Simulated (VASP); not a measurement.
Data:

```
CELL_PARAMETERS angstrom
      3.56599     0.00000     0.00000
     -1.78299     3.08824     0.00000
      0.00000     0.00000     5.46212
ATOMIC_POSITIONS crystal
  Dy 0.33333 0.66667 0.25000
  Dy 0.66667 0.33333 0.75000
```

Computed with PBE GGA, VASP's PBE PAW potentials (set 64) (plane waves; VASP 6.6.1). Settings: 300 eV cut-off, 7×7×4 Γ-centred mesh, Gaussian smearing of 0.27 eV, potentials Dy.

At this cut-off the stress carries a Pulay error, which pulls relaxed volumes low. The run is collinear and ferromagnetic, with the 4f electrons in the valence and neither a Hubbard U nor spin–orbit coupling. Its moments are therefore spin only and leave out dysprosium's large orbital moment, and plain PBE describes such localised 4f shells poorly.

**Question.** Estimate the cell moment, energy per atom (σ→0), pressure, band gap (on the k-mesh) with the smallest direct gap where there is one.

**Answer.** 
```json
{
 "band gap (on the k-mesh)": "none (metal, semimetal or under 0.01 eV)",
 "cell_moment": "9.58 μB",
 "energy per atom (σ→0)": "-7.778 eV/atom",
 "pressure": "3.03 GPa"
}
```

**Question.** Give the moment on each site (PAW-sphere projection).

**Answer.** 
```
site  moment (μB)
----  -----------
Dy1          4.63
Dy2          4.63
```

Total energies compare only between runs with the same potentials, cut-off and functional.

The structure comes from a computed database's Dy entry; how it stands against other phases isn't given here. The cell was not relaxed at this level.
